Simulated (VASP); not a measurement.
# MgSe in VASP: single point with PBE

Aim: the single point of MgSe with PBE.

Everything below comes from runs of VASP 6.6.1. Logs are shortened: lines on timing, memory, paths and dates and some standing lists are left out, and cuts for length are marked.

## (1) The cell of the first run

The cell holds a slab with vacuum, 6 atoms: a = 3.861 Å, b = 3.861 Å, c = 23.460 Å, α = 90.00°, β = 90.00°, γ = 90.00°.

## (2) Single point, PBE

INCAR

```
SYSTEM = MgSe
ALGO = Normal
DIPOL = 0.5 0.5 0.500
EDIFF = 1E-7
EFIELD = 0.1
ENCUT = 520
GGA = PE
IDIPOL = 3
ISIF = 2
ISMEAR = 0
LASPH = .True.
LCHARG = .False.
LDIPOL = .True.
LREAL = .False.
LWAVE = .False.
NBANDS = 21
NELM = 60
PREC = Accurate
SIGMA = 0.01
```

KPOINTS

```
k-points
0
Gamma
  8 8 1
  0 0 0
```

POSCAR

```
MgSe
1.0
    3.8608030300      0.0000000000      0.0000000000
    0.0000000000      3.8608030300      0.0000000000
    0.0000000000      0.0000000000     23.4600000000
Mg Se
3 3
Direct
    0.5000000000      0.5000000000      0.3875931152
    0.0000000000      0.0000000000      0.5000000116
    0.5000000000      0.5000000000      0.6124069159
    0.0000000000      0.0000000000      0.3786343101
    0.5000000000      0.5000000000      0.4999999863
    0.0000000000      0.0000000000      0.6213656609
```

Potentials or basis: VASP PAW PBE potentials, release 64 (Mg, Se).

Started as:

```bash
cat potpaw_PBE.64/Mg/POTCAR potpaw_PBE.64/Se/POTCAR > POTCAR
mpirun -np 1 vasp_std > vasp.out
```

OUTCAR:

```text
SYSTEM = MgSe
   EDIFF = 1E-7
   ENCUT = 520
   GGA = PE
   ISIF = 2
   ISMEAR = 0
   LASPH = .True.
   LREAL = .False.
   NELM = 60
   PREC = Accurate

 ion  position               nearest neighbor table
   1  0.500  0.500  0.388-   5 2.64   4 2.74   4 2.74   4 2.74   4 2.74
   2  0.000  0.000  0.500-   5 2.73   5 2.73   5 2.73   5 2.73   6 2.85   4 2.85
   3  0.500  0.500  0.612-   5 2.64   6 2.74   6 2.74   6 2.74   6 2.74
   4  0.000  0.000  0.379-   1 2.74   1 2.74   1 2.74   1 2.74   2 2.85
   5  0.500  0.500  0.500-   1 2.64   3 2.64   2 2.73   2 2.73   2 2.73   2 2.73
   6  0.000  0.000  0.621-   3 2.74   3 2.74   3 2.74   3 2.74   2 2.85

  LATTYP: Found a simple tetragonal cell.
 ALAT       =     3.8608030300
 C/A-ratio  =     6.0764560683

  Lattice vectors:

 A1 = (   3.8608030300,   0.0000000000,   0.0000000000)
 A2 = (   0.0000000000,   3.8608030300,   0.0000000000)
 A3 = (   0.0000000000,   0.0000000000,  23.4600000000)

Analysis of symmetry for initial positions (statically):
=====================================================================
 Subroutine PRICEL returns:
 Original cell was already a primitive cell.

 Routine SETGRP: Setting up the symmetry group for a
 simple tetragonal supercell.

 Subroutine GETGRP returns: Found 16 space group operations
 (whereof 16 operations were pure point group operations)
 out of a pool of 16 trial point group operations.

The static configuration has the point symmetry D_4h.

Analysis of symmetry for dynamics (positions and initial velocities):
=====================================================================
 An external electric field (EFIELD) may reduce the allowed symmetry operations
 Subroutine PRICEL returns:
 Original cell was already a primitive cell.

 Routine SETGRP: Setting up the symmetry group for a
 simple tetragonal supercell.

 Subroutine GETGRP returns: Found  8 space group operations
 (whereof  8 operations were pure point group operations)
 out of a pool of 16 trial point group operations.

The dynamic configuration has the point symmetry C_4v.

 Subroutine INISYM returns: Found  8 space group operations
 (whereof  8 operations are pure point group operations),
 and found     1 'primitive' translations

----------------------------------------------------------------------------------------

                                     Primitive cell

  volume of cell :     349.6901

  direct lattice vectors                    reciprocal lattice vectors
     3.860803030  0.000000000  0.000000000     0.259013473  0.000000000  0.000000000
     0.000000000  3.860803030  0.000000000     0.000000000  0.259013473  0.000000000
     0.000000000  0.000000000 23.460000000     0.000000000  0.000000000  0.042625746

  length of vectors
     3.860803030  3.860803030 23.460000000     0.259013473  0.259013473  0.042625746

  position of ions in fractional coordinates (direct lattice)
     0.500000000  0.500000000  0.387593115
     0.000000000  0.000000000  0.500000012
     0.500000000  0.500000000  0.612406916
     0.000000000  0.000000000  0.378634310
     0.500000000  0.500000000  0.499999986
     0.000000000  0.000000000  0.621365661

  ion indices of the primitive-cell ions
   primitive index   ion index
                 1           1
                 2           2
                 3           3
                 4           4
                 5           5
                 6           6

----------------------------------------------------------------------------------------

 KPOINTS: k-points

Automatic generation of k-mesh.
 Grid dimensions read from file:
 generate k-points for:    8    8    1

 Generating k-lattice:

  Cartesian coordinates                     Fractional coordinates (reciprocal lattice)
     0.032376684  0.000000000  0.000000000     0.125000000  0.000000000  0.000000000
     0.000000000  0.032376684  0.000000000     0.000000000  0.125000000  0.000000000
     0.000000000  0.000000000  0.042625746     0.000000000  0.000000000  1.000000000

  Length of vectors
     0.032376684  0.032376684  0.042625746

  Shift w.r.t. Gamma in fractional coordinates (k-lattice)
     0.000000000  0.000000000  0.000000000

 Subroutine IBZKPT returns following result:
 ===========================================

 Found     15 irreducible k-points:

 Following reciprocal coordinates:
            Coordinates               Weight
  0.000000  0.000000  0.000000      1.000000
  0.125000  0.000000  0.000000      4.000000
  0.250000  0.000000  0.000000      4.000000
  0.375000  0.000000  0.000000      4.000000
  0.500000  0.000000  0.000000      2.000000
  0.125000  0.125000  0.000000      4.000000
  0.250000  0.125000  0.000000      8.000000
  0.375000  0.125000  0.000000      8.000000
  0.500000  0.125000  0.000000      4.000000
  0.250000  0.250000  0.000000      4.000000
  0.375000  0.250000  0.000000      8.000000
  0.500000  0.250000  0.000000      4.000000
  0.375000  0.375000  0.000000      4.000000
  0.500000  0.375000  0.000000      4.000000
  0.500000  0.500000  0.000000      1.000000
   k-points           NKPTS =     15   k-points in BZ     NKDIM =     15   number of bands    NBANDS=     21
   number of dos      NEDOS =    301   number of ions     NIONS =      6
   total plane-waves  NPLWV = 162000
   dimension x,y,z NGX =    30 NGY =   30 NGZ =  180
   dimension x,y,z NGXF=    60 NGYF=   60 NGZF=  360
   ions per type =               3   3
   NGX,Y,Z   is equivalent  to a cutoff of  12.92, 12.92, 12.76 a.u.
   NGXF,Y,Z  is equivalent  to a cutoff of  25.84, 25.84, 25.51 a.u.
 SYSTEM =  MgSe
   PREC   = accura    normal or accurate (medium, high low for compatibility)
   ISTART =      0    job   : 0-new  1-cont  2-samecut
   ICHARG =      2    charge: 1-file 2-atom 10-const
   ISPIN  =      1    spin polarized calculation?
   LNONCOLLINEAR =      F non collinear calculations
   LSORBIT =      F    spin-orbit coupling
   LASPH  =      T    aspherical Exc in radial PAW
   ENCUT  =  520.0 eV  38.22 Ry    6.18 a.u.   7.18  7.18 43.62*2*pi/ulx,y,z
   NELM   =     60;   NELMIN=  2; NELMDL= -5     # of ELM steps
   EDIFF  = 0.1E-06   stopping-criterion for ELM
   LREAL  =      F    real-space projection
   EDIFFG = 0.1E-05   stopping-criterion for IOM
   NSW    =      0    number of steps for IOM
   IBRION =     -1    ionic relax: 0-MD 1-quasi-New 2-CG
   NFREE  =      0    steps in history (QN), initial steepest desc. (CG)
   ISIF   =      2    stress and relaxation
   ISYM   =      2    0-nonsym 1-usesym 2-fastsym
   POTIM  = 0.5000    time-step for ionic-motion
   TEBEG  =    0.0;   TEEND  =   0.0 temperature during run
   PSTRESS=    0.0 pullay stress
   NELECT =      24.0000    total number of electrons
   NUPDOWN=      -1.0000    fix difference up-down
   EMIN   =  10.00;   EMAX   =-10.00  energy-range for DOS
   EFERMI =   0.00;   METHOD = LEGACY
   ISMEAR =     0;   SIGMA  =   0.01  broadening in eV -4-tet -1-fermi 0-gaus
   EFERMI_NEDOS =   21; number of points for ismear=-14 and -15
   IALGO  =     38    algorithm
   IMIX   =      4    mixing-type and parameters
     AMIX     =   0.40;   BMIX     =  1.00
     AMIX_MAG =   1.60;   BMIX_MAG =  1.00
  volume/ion in A,a.u.               =      58.28       393.30
  Fermi-wavevector in a.u.,A,eV,Ry     =   0.670272  1.266630  6.112608  0.449264
  Thomas-Fermi vector in A             =   1.745739
   LORBIT       =      0    0 simple, 1 ext, 2 COOP (PROOUT), +10 PAW based schemes
   GGA     = PE    functional components
   LHFCALC =     F    Hartree Fock is set to
   AEXX    =    0.0000 exact exchange contribution
   IVDW    =     0    specifies the selected vdW correction
   LEPSILON=     F    determine dielectric tensor
   LRPA    =     F    only Hartree local field effects (RPA)
 non-spin polarized calculation
 Gauss-broadening in eV      SIGMA  =   0.01
  energy-cutoff  :      520.00
  volume of cell :      349.69
 maximum number of plane-waves:      9454
 NGX is ok and might be reduce to    30
   NGX = 15   NGY = 15   NGZ = 87

 dipolmoment           0.000000      0.000000     -0.000000 electrons x Angstroem

 number of electron      24.0000005 magnetization

 dipolmoment           0.000000      0.000000      0.062760 electrons x Angstroem

 Free energy of the ion-electron system (eV)
  ---------------------------------------------------
  ext. energy  EPLUGINS =         0.00000000
  ---------------------------------------------------
  free energy    TOTEN  =       -21.87104633 eV

  energy without entropy =      -21.87104633  energy(sigma->0) =      -21.87104633

 E-fermi :  -2.3585     XC(G=0):  -3.9109

 val. band max:       -2.4499240277   @ k =   0.2500   0.0000   0.0000
 cond. band min:      -0.6084755841   @ k =   0.5000   0.5000   0.0000
 fundamental gap:      1.8414484436
 Fermi energy:        -2.3585455118

 k-point     1 :       0.0000    0.0000    0.0000
  band No.  band energies     occupation
      1     -14.9282      2.00000
      2     -14.1274      2.00000
      3     -13.8309      2.00000
      4      -5.9761      2.00000
      5      -4.2420      2.00000
      6      -3.7396      2.00000
[... 13 lines left out ...]
     20       3.2931      0.00000
     21       4.1007      0.00000

 k-point     2 :       0.1250    0.0000    0.0000
  band No.  band energies     occupation
      1     -14.8527      2.00000
      2     -14.0664      2.00000
      3     -13.7962      2.00000
      4      -5.9393      2.00000
      5      -4.7864      2.00000
      6      -3.8311      2.00000
[... 13 lines left out ...]
     20       3.6650      0.00000
     21       4.1489      0.00000
[... 271 lines left out ...]
      5      -5.9841      2.00000
      6      -5.6858      2.00000
[... 13 lines left out ...]
     20       5.0326      0.00000
     21       5.2947      0.00000

 k-point    15 :       0.5000    0.5000    0.0000
  band No.  band energies     occupation
      1     -13.9221      2.00000
      2     -13.3390      2.00000
      3     -13.2571      2.00000
      4      -6.1406      2.00000
      5      -6.1406      2.00000
      6      -5.2248      2.00000
[... 13 lines left out ...]
     20       4.5561      0.00000
     21       5.5241      0.00000

------------------------ aborting loop because EDIFF is reached ----------------------------------------

 vacuum level on the upper side and lower side of the slab       (xc-potential included)        -0.851         0.705

  FORCE on cell =-STRESS in cart. coord.  units (eV):
  Direction    XX          YY          ZZ          XY          YZ          ZX
  --------------------------------------------------------------------------------------
  -------------------------------------------------------------------------------------
  Total       -1.6240756     -1.6240756     -0.0630763      0.0000000      0.0000000      0.0000000
  in kB       -7.4410381     -7.4410381     -0.2889970      0.0000000      0.0000000      0.0000000
  external PRESSURE =      -5.0570244 kB  Pullay stress =       0.0000000 kB

 VOLUME and BASIS-vectors are now :
 -----------------------------------------------------------------------------
  energy-cutoff  :      520.00
  volume of cell :      349.69
      direct lattice vectors                 reciprocal lattice vectors
     3.860803030  0.000000000  0.000000000     0.259013473  0.000000000  0.000000000
     0.000000000  3.860803030  0.000000000     0.000000000  0.259013473  0.000000000
     0.000000000  0.000000000 23.460000000     0.000000000  0.000000000  0.042625746

 POSITION                                       TOTAL-FORCE (eV/Angst)
 -----------------------------------------------------------------------------------
      1.93040      1.93040      9.09293         0.000000      0.000000     -0.023822
      0.00000      0.00000     11.73000         0.000000     -0.000000     -0.036419
      1.93040      1.93040     14.36707         0.000000      0.000000     -0.039125
      0.00000      0.00000      8.88276         0.000000     -0.000000      0.034009
      1.93040      1.93040     11.73000        -0.000000     -0.000000      0.036008
      0.00000      0.00000     14.57724         0.000000     -0.000000      0.029349
 -----------------------------------------------------------------------------------
    total drift:                                0.000000      0.000000      0.000001

  FREE ENERGIE OF THE ION-ELECTRON SYSTEM (eV)
  ---------------------------------------------------
  free  energy   TOTEN  =       -21.8710463261 eV

  energy  without entropy=      -21.8710463261  energy(sigma->0) =      -21.87104633

 vacuum level on the upper side and lower side of the slab         2.148         3.695
```

Wall time 99 s (1 thread of Intel Xeon 6975P-C (Granite Rapids), shared host); peak memory 0.42 GiB.

Results:

* Free energy: -21.8710 eV
* Largest force: 0.039 eV/Å
* Band gap on the k mesh: 1.84 eV (least direct gap 2.28 eV)

Forces on the atoms (eV/Å):
```
Mg   0.000  0.000 -0.024
Mg   0.000  0.000 -0.036
Mg   0.000  0.000 -0.039
Se   0.000  0.000  0.034
Se   0.000  0.000  0.036
Se   0.000  0.000  0.029
```

Levels at points of the mesh, in eV from the valence-band top:
| k point | band 8 | band 9 | band 10 | band 11 | band 12 | band 13 | band 14 | band 15 | band 16 | band 17 |
| --- | --- | --- | --- | --- | --- | --- | --- | --- | --- | --- |
| (0.00, 0.00, 0.00) | -0.58 | -0.50 | -0.50 | -0.06 | -0.06 | 2.22 | 2.93 | 3.27 | 4.53 | 4.71 |
| (0.50, 0.00, 0.00) | -1.26 | -0.56 | -0.37 | -0.10 | -0.02 | 3.96 | 4.50 | 4.93 | 5.32 | 5.50 |
| (0.50, 0.50, 0.00) | -2.26 | -2.04 | -2.04 | -1.15 | -0.59 | 1.84 | 2.77 | 3.28 | 4.83 | 4.83 |
